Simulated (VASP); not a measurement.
Calculation: PBE GGA, VASP's PBE PAW potentials (set 64) (plane waves; VASP).

A VASP calculation is set up with these files.

### INCAR
```
ALGO = Normal
EDIFF = 1E-6
ENCUT = 400
GGA = PE
ISMEAR = 0
LASPH = .TRUE.
LCHARG = .TRUE.
LMAXMIX = 4
LREAL = .FALSE.
LWAVE = .FALSE.
NELM = 100
PREC = Accurate
SIGMA = 0.05
SYSTEM = BaGaSnH
```

POSCAR:
```
BaGaSnH
1
    4.6049915850     0.0000000000    -0.0000000000
   -2.3024957925     3.9880401608     0.0000000000
    0.0000000000     0.0000000000     5.3814561784
Ba Ga Sn H
1 1 1 1
Direct
  0.3333330000   0.6666670000   0.0001012903
  1.0000000000   0.0000000000   0.4132489600
  0.6666670000   0.3333330000   0.5418458757
  1.0000000000   1.0000000000   0.0885038740
```

KPOINTS:
```
Automatic mesh
0
Gamma
5 5 4
0 0 0
```

POTCAR, in this order: Ba_sv Ga_d Sn_d H (PBE.64 set). Program: vasp_std.

### Question
Estimate the energy per atom (σ→0).

### Answer

| Quantity | Result |
|---|---|
| energy per atom (σ→0) | -3.501 eV/atom |

### OSZICAR
```
...
DAV:   7    -0.140008481080E+02    0.67877E-01   -0.72184E-01   947   0.470E+00    0.685E-01
DAV:   8    -0.140033671874E+02   -0.25191E-02   -0.11220E-01   922   0.229E+00    0.345E-01
DAV:   9    -0.140051231161E+02   -0.17559E-02   -0.10746E-02  1042   0.647E-01    0.880E-02
DAV:  10    -0.140053616817E+02   -0.23857E-03   -0.87442E-04  1093   0.213E-01    0.384E-02
DAV:  11    -0.140054224598E+02   -0.60778E-04   -0.14676E-04  1012   0.658E-02    0.170E-02
DAV:  12    -0.140054324271E+02   -0.99673E-05   -0.25847E-05  1103   0.396E-02    0.459E-03
DAV:  13    -0.140054321211E+02    0.30608E-06   -0.33998E-06   863   0.115E-02
   1 F= -.14005432E+02 E0= -.14005088E+02  d E =-.688784E-03
```

The structure comes from a computed database's BaGaSnH entry (P3m1); how it stands against other phases isn't given here. It was relaxed first.
